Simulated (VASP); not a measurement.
Output of a VASP run:

### OSZICAR
```
       N       E                     dE             d eps       ncg     rms          rms(c)
DAV:   1     0.887616623496E+02    0.88762E+02   -0.29759E+03   700   0.840E+02
DAV:   2    -0.906405407336E+01   -0.97826E+02   -0.95980E+02  1084   0.213E+02
DAV:   3    -0.138534004463E+02   -0.47893E+01   -0.47516E+01   906   0.727E+01
DAV:   4    -0.141052471304E+02   -0.25185E+00   -0.25064E+00  1368   0.141E+01
DAV:   5    -0.141126010593E+02   -0.73539E-02   -0.73521E-02  1280   0.212E+00    0.479E+00
DAV:   6    -0.136281864264E+02    0.48441E+00   -0.67751E-01  1248   0.531E+00    0.245E+00
DAV:   7    -0.134982563433E+02    0.12993E+00   -0.53883E-01  1134   0.441E+00    0.591E-01
DAV:   8    -0.135002448564E+02   -0.19885E-02   -0.23624E-02  1282   0.176E+00    0.177E-01
DAV:   9    -0.135004171335E+02   -0.17228E-03   -0.34036E-03  1328   0.623E-01    0.812E-02
DAV:  10    -0.135002905858E+02    0.12655E-03   -0.82989E-04  1324   0.228E-01    0.116E-02
DAV:  11    -0.135002906920E+02   -0.10628E-06   -0.80605E-06  1032   0.268E-02
   1 F= -.13500291E+02 E0= -.13499908E+02  d E =-.114860E-02
```

### OUTCAR
```
------------------------ aborting loop because EDIFF is reached ----------------------------------------
  FORCE on cell =-STRESS in cart. coord.  units (eV):
  Direction    XX          YY          ZZ          XY          YZ          ZX
  --------------------------------------------------------------------------------------
  Total       -0.4730326     -0.4730326     -0.4730326      0.0000000     -0.0000000     -0.0000000
  in kB      -16.7515545    -16.7515545    -16.7515545      0.0000000     -0.0000000     -0.0000000
  external PRESSURE =     -16.7515545 kB  Pullay stress =       0.0000000 kB
  volume of cell :       45.24
      direct lattice vectors                 reciprocal lattice vectors
     0.000000000  2.828170000  2.828170000    -0.176792767  0.176792767  0.176792767
     2.828170000  0.000000000  2.828170000     0.176792767 -0.176792767  0.176792767
     2.828170000  2.828170000  0.000000000     0.176792767  0.176792767 -0.176792767
 POSITION                                       TOTAL-FORCE (eV/Angst)
 -----------------------------------------------------------------------------------
      0.00000      0.00000      0.00000        -0.000000     -0.000000     -0.000000
      4.24226      4.24226      4.24226         0.000000      0.000000      0.000000
      1.41409      1.41409      1.41409        -0.000000     -0.000000     -0.000000
 -----------------------------------------------------------------------------------
    total drift:                               -0.000000      0.000000      0.000000
  FREE ENERGIE OF THE ION-ELECTRON SYSTEM (eV)
  ---------------------------------------------------
  free  energy   TOTEN  =       -13.5002906920 eV

  energy  without entropy=      -13.4991420961  energy(sigma->0) =      -13.49990783
```
(Selected blocks of OUTCAR.)

**POSCAR**
```
LaH2
1
    0.0000000000     2.8281700000     2.8281700000
    2.8281700000     0.0000000000     2.8281700000
    2.8281700000     2.8281700000     0.0000000000
La H
1 2
Direct
  0.0000000000   0.0000000000   0.0000000000
  0.7500000000   0.7500000000   0.7500000000
  0.2500000000   0.2500000000   0.2500000000
```

Question: Reconstruct the remaining input files.

Answer: This is not unique; one that fits is the input of the run itself, PBE GGA, plane waves, VASP's PBE PAW potentials (set 64).

INCAR:
```
! general
SYSTEM  = LaH2
PREC    = Accurate
ENCUT   = 250   ! plane-wave cut-off (eV)
LREAL   = .False.   ! projection in real space or not
LASPH   = .True.

! electronic loop
EDIFF   = 1E-6
NELM    = 100
ALGO    = Normal
LMAXMIX = 6   ! l cut-off of mixed one-centre charges

! smearing
ISMEAR  = 1   ! Methfessel-Paxton
SIGMA   = 0.1

! functional
GGA     = PE

! ions
ISIF    = 2   ! forces and stress, cell fixed

! output
LWAVE   = .False.
LCHARG  = .False.
```

KPOINTS:
```
K-points
0
Gamma
  9 9 9
0 0 0
```

POTCAR, in this order: La H (PBE.64 set). Program: vasp_std.

At this cut-off the stress carries a Pulay error, which pulls relaxed volumes low.

The structure comes from a computed database's LaH2 entry (Fm-3m); how it stands against other phases isn't given here. The cell was not relaxed at this level. The run is one of a series of settings (ENCUT = 250 against the base run), some of them coarse on purpose. The electron count is odd and the run is not spin-polarised, which forces a metal.
